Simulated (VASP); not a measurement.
Calculation: PBEsol GGA, VASP's PBE PAW potentials (set 64) (plane waves; VASP). For the alloy's cell: Run with 520 eV cut-off, 13×13×4 Γ-centred mesh, tetrahedra with Blöchl corrections, potentials V_sv N Hf_pv.

```
end member       E (eV/atom)  V (Å³/atom)  gap (eV)
---------------  -----------  -----------  --------
HfN (rock salt)     -11.4965        11.32      0.00
VN (rock salt)      -10.2810         8.46      0.00
```

An ordered cell with a fraction 0.25 of the second end member relaxes to

```yaml
crystal:
  lattice:
    - [0.00000, 2.21378, 2.21378]
    - [2.21378, 0.00000, 2.21378]
    - [8.74156, 8.74156, 0.11358]
  atoms:
    - { symbol: V, position: [0.00000, 0.00000, 0.00000] }
    - { symbol: N, position: [0.51537, 0.51537, 0.11347] }
    - { symbol: N, position: [0.51023, 0.51023, 0.36733] }
    - { symbol: N, position: [0.48977, 0.48977, 0.63267] }
    - { symbol: N, position: [0.48463, 0.48463, 0.88653] }
    - { symbol: Hf, position: [0.01793, 0.01793, 0.23656] }
    - { symbol: Hf, position: [0.00000, 0.00000, 0.50000] }
    - { symbol: Hf, position: [0.98207, 0.98207, 0.76344] }
```

Unless said otherwise, spin-orbit coupling is left out, though it shifts the bands of the heavy elements here.

### Question
Estimate the mixing energy, the deviation from a linear volume and the gap.

### Answer
Its energy is -11.1621 eV/atom, so the mixing energy is 31 meV/atom. The volume of 10.64 Å³/atom lies +0.3 % from the linear mean. The cell is without a gap at this level.
